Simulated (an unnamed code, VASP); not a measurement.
# Al3Ga5As8 in two plane-wave programs, part 2 of 2

Wanted: the spread between two codes on one cell, functional and k mesh. The cell is taken from a series of runs on this material, whose earlier steps may have relaxed, scaled, displaced or heated it; both programs get it as it stands.

VASP 6.6.1 and the unnamed code.

So far. Step 2 (VASP: single point, LDA): The run ends at a pressure of -1.36 GPa, with forces up to 0.0042 eV/Å.

The structure was built from a prototype and need not be the compound's stable phase.

### 3. The unnamed code: single point, LDA

Level of this step: the unnamed code beside VASP: Kohn-Sham DFT, plane waves, LDA (unnamed code).

The unnamed code runs on its PAW soft_1 files.

The same cell, functional (in two slightly different forms), mesh and smearing now go to the unnamed code, which takes its cutoff from its data sets.

input.yaml

```yaml
crystal:
  lattice:
    - [0.0, 5.656, 5.656]
    - [5.656, 0.0, 5.656]
    - [5.656, 5.656, 0.0]
  atoms:
    - { symbol: Ga, position: [-0.0001527882, 0.0001527882, -0.0001527882] }
    - { symbol: Ga, position: [-0.0001527882, 0.0001527882, 0.5001527882] }
    - { symbol: Ga, position: [0.0, 0.5, 0.0] }
    - { symbol: Al, position: [-0.0003951328, 0.4996048672, 0.5003951328] }
    - { symbol: Al, position: [0.5003951328, 0.0003951328, -0.0003951328] }
    - { symbol: Al, position: [0.5, 0.0, 0.5] }
    - { symbol: Ga, position: [0.5001527882, 0.4998472118, -0.0001527882] }
    - { symbol: Ga, position: [0.5001527882, 0.4998472118, 0.5001527882] }
    - { symbol: As, position: [0.1248808839, 0.1250170674, 0.1250510244] }
    - { symbol: As, position: [0.1249765109, 0.1247679643, 0.6251277624] }
    - { symbol: As, position: [0.1250510244, 0.6250510244, 0.1248808839] }
    - { symbol: As, position: [0.1250510244, 0.6250510244, 0.6250170674] }
    - { symbol: As, position: [0.6251277624, 0.1251277624, 0.1249765109] }
    - { symbol: As, position: [0.6251277624, 0.1251277624, 0.6247679643] }
    - { symbol: As, position: [0.6250170674, 0.6248808839, 0.1250510244] }
    - { symbol: As, position: [0.6247679643, 0.6249765109, 0.6251277624] }
kpoints:
  mp_grid: { grid: [4, 4, 4] }
scf:
  occupations: { method: fermi_dirac, width: 0.02 }
  n_extra_bands: 19
hamiltonian:
  xc: lda
  pseudopotentials: { kind: paw, paw: { folder: soft_1 }, xc_functional: pbe }
output:
  forces: true
  stress: true
  dos:
    projected: true
    de: 0.05
    e_range: [-30, 12]
    method: { smearing: { sigma: 0.1, scheme: gaussian } }
  eigenstates:
    kpoints:
      - [0.0, 0.0, 0.0]
      - [-0.1, -0.1, -0.1]
      - [-0.2, -0.2, -0.2]
      - [-0.3, -0.3, -0.3]
      - [-0.4, -0.4, -0.4]
      - [0.5, 0.5, 0.5]
      - [0.4, 0.4, 0.4]
      - [0.3, 0.3, 0.3]
      - [0.2, 0.2, 0.2]
      - [0.1, 0.1, 0.1]
      - [0.1, 0.0, 0.1]
      - [0.2, 0.0, 0.2]
      - [0.3, 0.0, 0.3]
      - [0.4, 0.0, 0.4]
      - [0.5, 0.0, 0.5]
      - [-0.4, 0.0, -0.4]
      - [-0.3, 0.0, -0.3]
      - [-0.2, 0.0, -0.2]
      - [-0.1, 0.0, -0.1]
      - [0.0625, 0.125, 0.0625]
      - [0.125, 0.25, 0.125]
      - [0.1875, 0.375, 0.1875]
      - [0.25, 0.5, 0.25]
      - [-0.25, -0.25, -0.5]
      - [-0.3125, -0.3125, 0.375]
      - [-0.375, -0.375, 0.25]
      - [-0.4375, -0.4375, 0.125]
      - [0.5, 0.5, 0.0]
      - [0.4375, 0.4375, -0.125]
      - [0.375, 0.375, -0.25]
      - [0.3125, 0.3125, -0.375]
      - [0.25, 0.25, 0.5]
      - [0.1875, 0.1875, 0.375]
      - [0.125, 0.125, 0.25]
      - [0.0625, 0.0625, 0.125]
    e_range: [-7.0, 6.0]
    unfold: { supercell_matrix: [[2, 0, 0], [0, 2, 0], [0, 0, 2]] }
```

Command:

```console
$ dft run input.yaml --threads 4 --pin off --max-ram 11264MiB --backend cpu --events-out ev --progress --plain --runs-dir out
```

Numbers of over 12 decimals in the logs are rounded to 6 here.

The program printed:

```text
scf.n_extra_bands = 19 over 97 filled bands (N_el = 194.0): the run solves 116 bands
Engine: dft, x86_64-unknown-linux-gnu
Pseudopotentials: kind: paw
Pseudopotential: Ga, paw, valence charge 13, recommended cutoff 420 eV (normal), soft_1/Ga.paw
Pseudopotential: Al, paw, valence charge 3, recommended cutoff 420 eV (normal), soft_1/Al.paw
Pseudopotential: As, paw, valence charge 15, recommended cutoff 420 eV (normal), soft_1/As.paw
Functional definition: SPW92
  exchange = slater_x
  correlation = pw_c
Crystal: 16 atoms, lattice volume = 361.875 Å³
Basis set: ecut = 420 eV, 7119 PW (Γ)
Bands: 116, of which v1, the nominal top of the filled ones, is band 97 counted from 1 (96 counted from 0)
Symmetry: 8 space group operations
Space group: I-4m2 (ITA 119), of the structure as read, at distance tolerance 7.1e-5 Å
k-points: 13 of 64 (time reversal used)
Non-local potential: Ga, projectors of the file, l = 0: 2, l = 1: 2, l = 2: 3, l = 3: 1
Non-local potential: Al, projectors of the file, l = 0: 2, l = 1: 2, l = 2: 1
Non-local potential: As, projectors of the file, l = 0: 2, l = 1: 2, l = 2: 3, l = 3: 1
PAW form: soft (Blöchl's): semilocal exchange-correlation on the pseudo side does not see the compensation charge
PAW frozen core: Ga, regenerated for the run's functional, and the local potential with it (the file was generated under x = pbe(κ = 0.804, μ = 0.219515), c = pbe(β = 0.066725))
PAW frozen core: Al, regenerated for the run's functional, and the local potential with it (the file was generated under x = pbe(κ = 0.804, μ = 0.219515), c = pbe(β = 0.066725))
PAW frozen core: As, regenerated for the run's functional, and the local potential with it (the file was generated under x = pbe(κ = 0.804, μ = 0.219515), c = pbe(β = 0.066725))
PAW one-centre angular grid: Ga, 590 points (default); XC on 64 Gauss nodes
PAW one-centre angular grid: Al, 110 points (default); XC on 64 Gauss nodes
PAW one-centre angular grid: As, 590 points (default); XC on 64 Gauss nodes
Initial density: superposition of atomic densities (chi_scale 0.1, normalization cell, long waves kept (reshape's long-wave potential 0.02 eV rms))
Initial wavefunctions: pseudopotential atomic-orbital guess
Functional: x = slater, c = lda
SCF iter   1: F=—  HF=-58270.387181 eV  |F-HF|=—  |Δ(HF+E_count)|=         —  Δρ=4.17e-2  dr2=4.60e0  ethr=3.10e-3  ⟨swp⟩=6.2  Hψ=5594  notcnv=0  defer=5
preconditioner: auto → Resta (q_TF=auto, 2.459 Å⁻¹)  ε∞=3.4  [insulator: Δε(μ)=0.871 eV  Ē_g=13.349 eV  σ=0.020 eV  W_gap=1.00  n_scr=88 (ndim 8)  ℏωp=20.8 eV  f_vac=0.000  D(μ)=0.00/eV (n_scr^D=0)  ε∞_Penn≈3.4]
SCF iter   2: F=—  HF=-58269.384943 eV  |F-HF|=—  |Δ(HF+E_count)|=    1.00e0  Δρ=2.21e-2  dr2=1.47e0  ethr=2.37e-3  ⟨swp⟩=2.0  Hψ=1832  notcnv=0  defer=157
SCF iter   3: F=—  HF=-58268.935893 eV  |F-HF|=—  |Δ(HF+E_count)|=   4.49e-1  Δρ=4.12e-3  dr2=5.64e-2  ethr=7.58e-4  ⟨swp⟩=2.3  Hψ=2191  notcnv=0  defer=157
SCF iter   4: F=—  HF=-58268.881556 eV  |F-HF|=—  |Δ(HF+E_count)|=   5.43e-2  Δρ=1.78e-3  dr2=9.90e-3  ethr=2.91e-5  ⟨swp⟩=3.1  Hψ=2528  notcnv=0  defer=157
SCF iter   5: F=—  HF=-58268.884732 eV  |F-HF|=—  |Δ(HF+E_count)|=   3.18e-3  Δρ=4.77e-4  dr2=7.19e-4  ethr=5.10e-6  ⟨swp⟩=2.0  Hψ=2180  notcnv=0  defer=157
SCF iter   6: F=—  HF=-58268.884685 eV  |F-HF|=—  |Δ(HF+E_count)|=   4.74e-5  Δρ=1.63e-4  dr2=8.45e-5  ethr=3.71e-7  ⟨swp⟩=2.0  Hψ=2612  notcnv=0  defer=157
SCF iter   7: F=—  HF=-58268.884620 eV  |F-HF|=—  |Δ(HF+E_count)|=   6.47e-5  Δρ=5.14e-5  dr2=4.66e-6  ethr=4.36e-8  ⟨swp⟩=2.0  Hψ=2769  notcnv=0  defer=157
SCF iter   8: F=—  HF=-58268.884627 eV  |F-HF|=—  |Δ(HF+E_count)|=   7.27e-6  Δρ=1.10e-5  dr2=3.87e-7  ethr=2.40e-9  ⟨swp⟩=2.0  Hψ=2035  notcnv=0  defer=157
SCF iter   9: F=—  HF=-58268.884628 eV  |F-HF|=—  |Δ(HF+E_count)|=   1.96e-7  Δρ=3.27e-6  dr2=4.98e-8  ethr=5.15e-11  ⟨swp⟩=11.6  Hψ=8216  notcnv=0
SCF iter  10: F=-58268.884628 eV  HF=-58268.884628 eV  |F-HF|=2.90e-9  |Δ(HF+E_count)|=   5.73e-8  Δρ=1.22e-6  dr2=5.45e-9  ethr=2.57e-11  ⟨swp⟩=4.2  Hψ=5395  notcnv=0
SCF 1 converged in 10 iterations: F = -58268.884628 eV  dr2 = 5.45e-9
  greatest PAW one-centre occupation: 0.999 electrons in one spin orbital (limit 2), on the As atom at site 8 (counted from 0), in its partial waves of l = 2
NSCF: frozen V_eff on 35 k-points
SCF converged after 10 iterations
Free energy (F): -58268.884628 eV
Harris-Foulkes:  -58268.884628 eV  (|F-HF|=2.90e-9)
Internal energy: -58268.884628 eV  (E = F + TS)
E sigma→0 (E₀):  -58268.884628 eV
Fermi energy:    7.326156 eV
--- Per-component energies (eV) ---
  E_band       = -2512.399989
  E_kinetic    = 1416.833425
  E_local      = -26659.177689  (includes V_loc(G=0)·N_el)
  E_nonlocal   = -3542.251702
  E_hartree    = 15121.392465
  E_xc         = -990.460498
  E_vxc        = -964.114950  (∫ρ·V_xc dr)
  E_paw        = -26370.923714  (= ΣΔE_a)
  E_vpaw       = -3006.473523  (= ΣTr[D̂ρ^β])
  E_aug_tail   = -0.001305  (compensation charges beyond the density's cutoff)
  E_ewald      = -17269.706998
  E_core_change = 25.411389  (= ΣΔE_core)
  E_smearing   = -0.000000  (= −TS)
  E_closure    = -0.000000  (closes the sum)
  Σ components = -58268.884628   (vs F -58268.884628, Δ=0.00e0)
--- Forces (eV/Å), atoms counted from 1 ---
  atom   1  Ga     0.00000000     0.00226518     0.00000000
  atom   2  Ga    -0.00226518    -0.00000000     0.00000000
  atom   3  Ga     0.00000000    -0.00000000    -0.00000000
  atom   4  Al     0.00000000     0.00000000    -0.00169645
  atom   5  Al     0.00000000     0.00000000     0.00169645
  atom   6  Al     0.00000000     0.00000000    -0.00000000
  atom   7  Ga     0.00226518    -0.00000000    -0.00000000
  atom   8  Ga     0.00000000    -0.00226518     0.00000000
  atom   9  As     0.00157217    -0.00157217     0.00212831
  atom  10  As     0.00261857    -0.00261857    -0.00053670
  atom  11  As    -0.00157217    -0.00157217    -0.00212831
  atom  12  As     0.00157217     0.00157217    -0.00212831
  atom  13  As    -0.00261857    -0.00261857     0.00053670
  atom  14  As     0.00261857     0.00261857     0.00053670
  atom  15  As    -0.00157217     0.00157217     0.00212831
  atom  16  As    -0.00261857     0.00261857    -0.00053670
  max |Σ_I F_I| component: 1.47e-16 eV/Å
--- Stress (GPa, compression-positive) ---
       -1.601959       0.000000      -0.000000
       -0.000000      -1.601959       0.000000
       -0.000000       0.000000      -1.626520
  P = ⅓ Tr σ = -1.6101 GPa (-16.101 kbar)
--- Band table (eV; the first three rows and the last of 13) ---
  k-point 0: bands = [... 93 lower, 5.9678, 6.9303, 6.9519, 6.9519, 7.6834, 7.8885, 7.8885, 8.2209, ... 15 higher]
  k-point 1: bands = [... 93 lower, 6.0441, 6.0489, 6.7409, 6.7492, 8.2443, 8.5060, 8.5415, 8.6584, ... 15 higher]
  k-point 2: bands = [... 93 lower, 6.3149, 6.3219, 6.3862, 6.3895, 8.5497, 8.6714, 8.9590, 9.0746, ... 15 higher]
  k-point 12: bands = [... 93 lower, 5.8411, 5.8565, 5.8565, 5.8803, 8.9047, 9.1766, 9.7327, 9.7327, ... 15 higher]
```

Wall time 43 s (4 threads of Intel Xeon Platinum 8375C at 2.90GHz (Ice Lake), shared host); peak memory 2 GiB.

### 4. Side by side

Known differences besides the potentials themselves: the data sets hold 194 valence electrons in the unnamed code (on its PAW soft_1 files) and 114 in VASP; the cutoff is 420 eV in the unnamed code and 500 eV in VASP; VASP's log shows a relativistic correction to its local exchange, the unnamed code's none. Total energies have different zeros and are not compared.

Both answers:

```
              quantity  unnamed  VASP  difference
        pressure (GPa)   -1.61  -1.36       -0.25
gap on the k mesh (eV)   0.731  0.764      -0.033
```

The largest component of a force difference here is 2 meV/Å. A gap on the mesh is an upper bound, since the band edges may lie between its points.

### 5. Results

```yaml
difference_in_gap_on_the_k_mesh_single_point_lda: -0.033 eV
```

**Reading.** The difference in gap on the k mesh is -0.033 eV (single point, LDA), within the 0.08 eV picked in this series as the mark of a large difference. The data sets hold unlike numbers of valence electrons (194 in the unnamed code and 114 in VASP), so part of the differences may come from the potentials. 1 further pair of this series is not shown here. How closely two codes agree says nothing of how well the functional describes the real material.

[Lines on the potential files, build, host, timing and source positions are cut from VASP's logs without a mark.]

[Logs are printed without paths, hosts, clocks, repeated set-up lines and the standing remarks that a program may print on its own settings, such as how far it seeks lower states.]

[Hosts, paths, dates, database ids (printed as entryN), source tags and the programs' standing remarks are cut or masked in the printed files.]

[VASP runs that did not converge can be left out without a line of their own.]
